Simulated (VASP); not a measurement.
# BaBeBr2F2 (P4mm) in VASP: further runs

Runs on BaBeBr2F2. Level: PBE. Tasks: single point, relaxation of cell and atoms.

Everything below comes from runs of VASP 6.6.1. Logs are shortened: lines on timing, memory, paths and dates and some standing lists are left out, and cuts for length are marked.

## 1. The cell of the first run

The structure is tetragonal, space group P4mm (No. 99). The conventional cell has a = 3.749 Å, b = 3.749 Å, c = 9.176 Å, α = 90.00°, β = 90.00°, γ = 90.00°. Within 2.8 Å of Be (site symmetry 4mm) lie 4 F at 2.08 Å. Within 3.5 Å of Ba (site symmetry 4mm) lie 4 F at 2.63 Å and 4 Br at 3.16 Å. Within 4.0 Å of Br (site symmetry 4mm) lie 4 Be at 3.06 Å and 4 F at 3.06 Å and 4 Br at 3.75 Å. Br (site symmetry 4mm) has 4 Ba at 3.16 Å and 8 Br at 3.75 to 4.15 Å and 4 F at 4.02 Å within 4.2 Å. Within 2.8 Å of F (site symmetry 2mm) lie 2 Be at 2.08 Å and 2 Ba at 2.63 Å and 4 F at 2.65 Å.

## 2. Single point, PBE

Input file INCAR:

```
PREC = Accurate ; ENCUT = 520
EDIFF = 1E-7 ; ISMEAR = 0
SIGMA = 0.03 ; LREAL = F
LASPH = T ; NELM = 80
ALGO = Normal ; ISIF = 2
LWAVE = F ; LCHARG = F
GGA = PE ; NBANDS = 29
```

Input file KPOINTS:

```
regular mesh
0
Gamma
  6 6 4
```

Input file POSCAR:

```
BaBeBr2F2
1.0
    3.7485945276      0.0000000000      0.0000000000
    0.0000000000      3.7485945276      0.0000000000
    0.0000000000      0.0000000000      9.1757145224
Be Ba Br F
1 1 2 2
Direct
    0.0000000000      0.5000000000      0.8641394647
    0.5000000000      0.0000000000      0.1627068109
    0.5000000000      0.0000000000      0.6983612436
    0.0000000000      0.5000000000      0.3501712674
    0.5000000000      0.5000000000     -0.0376893933
    0.0000000000      0.0000000000     -0.0376893933
```

Potentials or basis: VASP PAW PBE potentials, release 64 (Be, Ba_sv, Br, F).

Started as:

```
> cat potpaw_PBE.64/Be/POTCAR potpaw_PBE.64/Ba_sv/POTCAR potpaw_PBE.64/Br/POTCAR potpaw_PBE.64/F/POTCAR > POTCAR
> mpirun -np 1 vasp_std > vasp.out
```

OUTCAR:

```text
PREC = Accurate
   ENCUT = 520
   EDIFF = 1E-7
   ISMEAR = 0
   LREAL = F
   LASPH = T
   NELM = 80
   ISIF = 2
   GGA = PE

 ion  position               nearest neighbor table
   1  0.000  0.500  0.864-   5 2.08   6 2.08   6 2.08   5 2.08
   2  0.500  0.000  0.163-   5 2.63   6 2.63   5 2.63   6 2.63   4 3.16   4 3.16   4 3.16   4 3.16

   3  0.500  0.000  0.698-
   4  0.000  0.500  0.350-   2 3.16   2 3.16   2 3.16   2 3.16
   5  0.500  0.500  0.962-   1 2.08   1 2.08   2 2.63   2 2.63
   6  0.000  0.000  0.962-   1 2.08   1 2.08   2 2.63   2 2.63

  LATTYP: Found a simple tetragonal cell.
 ALAT       =     3.7485945276
 C/A-ratio  =     2.4477746139

  Lattice vectors:

 A1 = (   3.7485945276,   0.0000000000,   0.0000000000)
 A2 = (   0.0000000000,   3.7485945276,   0.0000000000)
 A3 = (   0.0000000000,   0.0000000000,   9.1757145224)

Analysis of symmetry for initial positions (statically):
=====================================================================
 Subroutine PRICEL returns:
 Original cell was already a primitive cell.

 Routine SETGRP: Setting up the symmetry group for a
 simple tetragonal supercell.

 Subroutine GETGRP returns: Found  8 space group operations
 (whereof  4 operations were pure point group operations)
 out of a pool of 16 trial point group operations.

The static configuration has the point symmetry C_2v.
 The point group associated with its full space group is C_4v.

Analysis of symmetry for dynamics (positions and initial velocities):
=====================================================================
 Subroutine PRICEL returns:
 Original cell was already a primitive cell.

 Routine SETGRP: Setting up the symmetry group for a
 simple tetragonal supercell.

 Subroutine GETGRP returns: Found  8 space group operations
 (whereof  4 operations were pure point group operations)
 out of a pool of 16 trial point group operations.

The dynamic configuration has the point symmetry C_2v.
 The point group associated with its full space group is C_4v.

 Subroutine INISYM returns: Found  8 space group operations
 (whereof  4 operations are pure point group operations),
 and found     1 'primitive' translations

----------------------------------------------------------------------------------------

                                     Primitive cell

  volume of cell :     128.9368

  direct lattice vectors                    reciprocal lattice vectors
     3.748594528  0.000000000  0.000000000     0.266766649  0.000000000  0.000000000
     0.000000000  3.748594528  0.000000000     0.000000000  0.266766649  0.000000000
     0.000000000  0.000000000  9.175714522     0.000000000  0.000000000  0.108983338

  length of vectors
     3.748594528  3.748594528  9.175714522     0.266766649  0.266766649  0.108983338

  position of ions in fractional coordinates (direct lattice)
     0.000000000  0.500000000  0.864139465
     0.500000000  0.000000000  0.162706811
     0.500000000  0.000000000  0.698361244
     0.000000000  0.500000000  0.350171267
     0.500000000  0.500000000  0.962310607
     0.000000000  0.000000000  0.962310607

  ion indices of the primitive-cell ions
   primitive index   ion index
                 1           1
                 2           2
                 3           3
                 4           4
                 5           5
                 6           6

----------------------------------------------------------------------------------------

 KPOINTS: regular mesh

Automatic generation of k-mesh.
 Grid dimensions read from file:
 generate k-points for:    6    6    4

 Generating k-lattice:

  Cartesian coordinates                     Fractional coordinates (reciprocal lattice)
     0.044461108  0.000000000  0.000000000     0.166666667  0.000000000  0.000000000
     0.000000000  0.044461108  0.000000000     0.000000000  0.166666667  0.000000000
     0.000000000  0.000000000  0.027245835     0.000000000  0.000000000  0.250000000

  Length of vectors
     0.044461108  0.044461108  0.027245835

  Shift w.r.t. Gamma in fractional coordinates (k-lattice)
     0.000000000  0.000000000  0.000000000

 Subroutine IBZKPT returns following result:
 ===========================================

 Found     30 irreducible k-points:

 Following reciprocal coordinates:
            Coordinates               Weight
  0.000000  0.000000  0.000000      1.000000
  0.166667  0.000000  0.000000      4.000000
  0.333333  0.000000  0.000000      4.000000
  0.500000  0.000000  0.000000      2.000000
  0.166667  0.166667  0.000000      4.000000
  0.333333  0.166667  0.000000      8.000000
[... 16 lines left out ...]
  0.333333  0.000000  0.500000      4.000000
  0.500000  0.000000  0.500000      2.000000
 [... further k-points ...]
   k-points           NKPTS =     30   k-points in BZ     NKDIM =     30   number of bands    NBANDS=     29
   number of dos      NEDOS =    301   number of ions     NIONS =      6
   total plane-waves  NPLWV =  54880
   dimension x,y,z NGX =    28 NGY =   28 NGZ =   70
   dimension x,y,z NGXF=    56 NGYF=   56 NGZF=  140
   ions per type =               1   1   2   2
   NGX,Y,Z   is equivalent  to a cutoff of  12.42, 12.42, 12.68 a.u.
   NGXF,Y,Z  is equivalent  to a cutoff of  24.84, 24.84, 25.37 a.u.
 SYSTEM =  unknown system
   PREC   = accura    normal or accurate (medium, high low for compatibility)
   ISTART =      0    job   : 0-new  1-cont  2-samecut
   ICHARG =      2    charge: 1-file 2-atom 10-const
   ISPIN  =      1    spin polarized calculation?
   LNONCOLLINEAR =      F non collinear calculations
   LSORBIT =      F    spin-orbit coupling
   LASPH  =      T    aspherical Exc in radial PAW
   ENCUT  =  520.0 eV  38.22 Ry    6.18 a.u.   6.97  6.97 17.06*2*pi/ulx,y,z
   NELM   =     80;   NELMIN=  2; NELMDL= -5     # of ELM steps
   EDIFF  = 0.1E-06   stopping-criterion for ELM
   LREAL  =      F    real-space projection
   EDIFFG = 0.1E-05   stopping-criterion for IOM
   NSW    =      0    number of steps for IOM
   IBRION =     -1    ionic relax: 0-MD 1-quasi-New 2-CG
   NFREE  =      0    steps in history (QN), initial steepest desc. (CG)
   ISIF   =      2    stress and relaxation
   ISYM   =      2    0-nonsym 1-usesym 2-fastsym
   POTIM  = 0.5000    time-step for ionic-motion
   TEBEG  =    0.0;   TEEND  =   0.0 temperature during run
   PSTRESS=    0.0 pullay stress
   NELECT =      40.0000    total number of electrons
   NUPDOWN=      -1.0000    fix difference up-down
   EMIN   =  10.00;   EMAX   =-10.00  energy-range for DOS
   EFERMI =   0.00;   METHOD = LEGACY
   ISMEAR =     0;   SIGMA  =   0.03  broadening in eV -4-tet -1-fermi 0-gaus
   EFERMI_NEDOS =   21; number of points for ismear=-14 and -15
   IALGO  =     38    algorithm
   IMIX   =      4    mixing-type and parameters
     AMIX     =   0.40;   BMIX     =  1.00
     AMIX_MAG =   1.60;   BMIX_MAG =  1.00
  volume/ion in A,a.u.               =      21.49       145.02
  Fermi-wavevector in a.u.,A,eV,Ry     =   1.108245  2.094280 16.710779  1.228208
  Thomas-Fermi vector in A             =   2.244770
   LORBIT       =      0    0 simple, 1 ext, 2 COOP (PROOUT), +10 PAW based schemes
   GGA     = PE    functional components
   LHFCALC =     F    Hartree Fock is set to
   AEXX    =    0.0000 exact exchange contribution
   IVDW    =     0    specifies the selected vdW correction
   LEPSILON=     F    determine dielectric tensor
   LRPA    =     F    only Hartree local field effects (RPA)
 non-spin polarized calculation
 Gauss-broadening in eV      SIGMA  =   0.03
  energy-cutoff  :      520.00
  volume of cell :      128.94
 maximum number of plane-waves:      3502
 NGX is ok and might be reduce to    28
   NGX = 13   NGY = 13   NGZ = 35

 number of electron      39.9999971 magnetization

 Free energy of the ion-electron system (eV)
  ---------------------------------------------------
  ext. energy  EPLUGINS =         0.00000000
  ---------------------------------------------------
  free energy    TOTEN  =       -23.83713102 eV

  energy without entropy =      -23.83713102  energy(sigma->0) =      -23.83713102

 E-fermi :   1.9812     XC(G=0):  -8.8036

 val. band max:        1.7511729708   @ k =   0.5000   0.0000   0.5000
 cond. band min:       3.1509030457   @ k =   0.0000   0.0000   0.0000
 fundamental gap:      1.3997300749
 Fermi energy:         1.9811809538

 k-point     1 :       0.0000    0.0000    0.0000
  band No.  band energies     occupation
      1     -25.6853      2.00000
      2     -22.3495      2.00000
      3     -21.6610      2.00000
      4     -13.3089      2.00000
      5     -11.5281      2.00000
      6     -10.4986      2.00000
[... 21 lines left out ...]
     28       8.6316      0.00000
     29       9.3810      0.00000

 k-point     2 :       0.1667    0.0000    0.0000
  band No.  band energies     occupation
      1     -25.6428      2.00000
      2     -22.3128      2.00000
      3     -21.7184      2.00000
      4     -13.3062      2.00000
      5     -11.4725      2.00000
      6     -10.7016      2.00000
[... 21 lines left out ...]
     28       8.6354      0.00000
     29       9.0546      0.00000

 k-point     3 :       0.3333    0.0000    0.0000
  band No.  band energies     occupation
      1     -25.5548      2.00000
      2     -22.2112      2.00000
      3     -21.8638      2.00000
      4     -13.3386      2.00000
      5     -11.3479      2.00000
      6     -10.9099      2.00000
[... 21 lines left out ...]
     28       8.2937      0.00000
     29       8.4746      0.00000

 k-point     4 :       0.5000    0.0000    0.0000
  band No.  band energies     occupation
      1     -25.5091      2.00000
      2     -22.0942      2.00000
      3     -22.0048      2.00000
      4     -13.3768      2.00000
      5     -11.2727      2.00000
      6     -10.8886      2.00000
[... 21 lines left out ...]
     28       8.2490      0.00000
     29       8.8409      0.00000

 k-point     5 :       0.1667    0.1667    0.0000
  band No.  band energies     occupation
      1     -25.6012      2.00000
      2     -22.2809      2.00000
      3     -21.7675      2.00000
      4     -13.2756      2.00000
      5     -11.4153      2.00000
      6     -10.7329      2.00000
[... 21 lines left out ...]
     28       8.6931      0.00000
     29       8.7372      0.00000
[... 510 lines left out ...]
     28       8.6775      0.00000
     29       9.3321      0.00000

 k-point    22 :       0.1667    0.0000    0.5000
  band No.  band energies     occupation
      1     -25.6428      2.00000
      2     -22.3128      2.00000
      3     -21.7182      2.00000
      4     -13.3055      2.00000
      5     -11.4721      2.00000
      6     -10.7060      2.00000
[... 21 lines left out ...]
     28       8.6691      0.00000
     29       9.0141      0.00000

 k-point    23 :       0.3333    0.0000    0.5000
  band No.  band energies     occupation
      1     -25.5548      2.00000
      2     -22.2112      2.00000
      3     -21.8640      2.00000
      4     -13.3389      2.00000
      5     -11.3404      2.00000
      6     -10.9177      2.00000
[... 21 lines left out ...]
     28       8.2510      0.00000
     29       8.5183      0.00000

 k-point    24 :       0.5000    0.0000    0.5000
  band No.  band energies     occupation
      1     -25.5091      2.00000
      2     -22.0942      2.00000
      3     -22.0049      2.00000
      4     -13.3770      2.00000
      5     -11.2729      2.00000
      6     -10.8880      2.00000
[... 21 lines left out ...]
     28       8.2279      0.00000
     29       8.9152      0.00000

 [... further k-points ...]

------------------------ aborting loop because EDIFF is reached ----------------------------------------

  FORCE on cell =-STRESS in cart. coord.  units (eV):
  Direction    XX          YY          ZZ          XY          YZ          ZX
  --------------------------------------------------------------------------------------
  -------------------------------------------------------------------------------------
  Total        0.4478397      0.4478397      0.4981663      0.0000000      0.0000000      0.0000000
  in kB        5.5648874      5.5648874      6.1902490      0.0000000      0.0000000      0.0000000
  external PRESSURE =       5.7733413 kB  Pullay stress =       0.0000000 kB

 VOLUME and BASIS-vectors are now :
 -----------------------------------------------------------------------------
  energy-cutoff  :      520.00
  volume of cell :      128.94
      direct lattice vectors                 reciprocal lattice vectors
     3.748594528  0.000000000  0.000000000     0.266766649  0.000000000  0.000000000
     0.000000000  3.748594528  0.000000000     0.000000000  0.266766649  0.000000000
     0.000000000  0.000000000  9.175714522     0.000000000  0.000000000  0.108983338

 POSITION                                       TOTAL-FORCE (eV/Angst)
 -----------------------------------------------------------------------------------
      0.00000      1.87430      7.92910         0.000000      0.000000     -0.007992
      1.87430      0.00000      1.49295         0.000000      0.000000      0.119108
      1.87430      0.00000      6.40796         0.000000      0.000000     -0.006279
      0.00000      1.87430      3.21307         0.000000      0.000000      0.088137
      1.87430      1.87430      8.82989         0.000000      0.000000     -0.096487
      0.00000      0.00000      8.82989         0.000000      0.000000     -0.096487
 -----------------------------------------------------------------------------------
    total drift:                                0.000000     -0.000000      0.000204

  FREE ENERGIE OF THE ION-ELECTRON SYSTEM (eV)
  ---------------------------------------------------
  free  energy   TOTEN  =       -23.8371310220 eV

  energy  without entropy=      -23.8371310220  energy(sigma->0) =      -23.83713102
```

Run time: 42 s. Hardware: 1 thread of Intel Xeon 6975P-C (Granite Rapids), shared host; peak memory 0.29 GiB.

Results:

- Free energy: -23.8371 eV
- Pressure: 0.6 GPa
- Largest force: 0.119 eV/Å
- Band gap on the k mesh: 1.40 eV, indirect (least direct gap 1.74 eV)

Forces in eV/Å, atoms in the order of the input:
```
Be   0.000  0.000 -0.008
Ba   0.000  0.000  0.119
Br   0.000  0.000 -0.006
Br   0.000  0.000  0.088
F    0.000  0.000 -0.096
F    0.000  0.000 -0.096
```

Levels at points of the mesh, in eV from the valence-band top:
```tsv
k point	band 16	band 17	band 18	band 19	band 20	band 21	band 22	band 23	band 24	band 25
(0.00, 0.00, 0.00)	-1.94	-1.94	-1.08	-0.34	-0.34	1.40	2.00	3.18	3.86	5.40
(0.50, 0.00, 0.00)	-2.87	-2.16	-2.06	-0.87	0.00	2.78	3.51	4.30	5.08	5.63
(0.50, 0.50, 0.00)	-3.35	-3.07	-1.83	-1.83	-0.60	1.67	3.51	5.19	5.54	5.54
(0.00, 0.00, 0.50)	-1.93	-1.93	-1.32	-0.35	-0.35	1.79	2.00	2.74	4.04	5.54
(0.50, 0.00, 0.50)	-2.70	-2.32	-2.06	-0.80	0.00	2.65	3.53	4.21	5.10	5.76
(0.50, 0.50, 0.50)	-3.41	-3.06	-1.77	-1.77	-0.58	1.56	3.67	5.21	5.22	5.22
```

Caveat: spin-orbit coupling is left out, which moves the levels of the heavy elements. A k mesh can miss the band edges.

[end of part 1 of 2]
